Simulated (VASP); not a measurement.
Set up this calculation in VASP 6.6.1, as the native input.

- Task: single point
- Functional: PBE
- Dispersion: D3(BJ)
- Potentials or basis: VASP PAW PBE potentials, release 64 (Sb, W_sv, N)
- Cutoff: 520 eV
- k mesh: 15 × 15 × 15
- Occupations: fermi-dirac, width 0.15 eV
- Spin: no spin polarisation
- Dipole correction: no
- Further INCAR settings: ALGO = Fast; EDIFF = 1e-07; NBANDS = 19

The structure of SbWN lies in POSCAR:

```
SbWN
1.0
    1.6953169651      0.9787917062      4.9797551593
   -1.6953169651      0.9787917062      4.9797551593
    0.0000000000     -1.9575834123      4.9797551593
Sb W N
1 1 1
Direct
    0.2309951099      0.2309951099      0.2309951099
    0.0432601017      0.0432601017      0.0432601017
    0.7257447884      0.7257447884      0.7257447884
```

The cell comes from a database or a generator and needn't be the stable form of this composition.

The cell isn't the ideal one: cell and atoms relaxed tightly for response.

One way to write it, as run:

INCAR

```
SYSTEM = SbWN
ALGO = Fast
EDIFF = 1E-7
ENCUT = 520
GGA = PE
ISIF = 2
ISMEAR = -1
IVDW = 12
LASPH = .TRUE.
LCHARG = .FALSE.
LREAL = .FALSE.
LWAVE = .FALSE.
NBANDS = 19
NELM = 100
PREC = Accurate
SIGMA = 0.15
```

KPOINTS

```
k-points
0
G
  15 15 15
  0 0 0
```

Potentials or basis: VASP PAW PBE potentials, release 64 (Sb, W_sv, N).

Launch:

```sh
$ cat potpaw_PBE.64/Sb/POTCAR potpaw_PBE.64/W_sv/POTCAR potpaw_PBE.64/N/POTCAR > POTCAR
$ mpirun -np 1 vasp_std > vasp.out
```

It gave:

```yaml
Pressure: 0.6 GPa
Largest_force: 0.032 eV/Å
Band_gap_on_the_k_mesh: none (metal or under the smearing width)
Dispersion_energy_per_atom: -0.442 eV
```

Caveat: pairwise dispersion overbinds metals, which lowers pressure and volume.

Run time: 13 min on 1 thread of Intel(R) Xeon(R) Platinum 8488C (Sapphire Rapids), with other jobs on the host, peak memory 0.53 GiB.
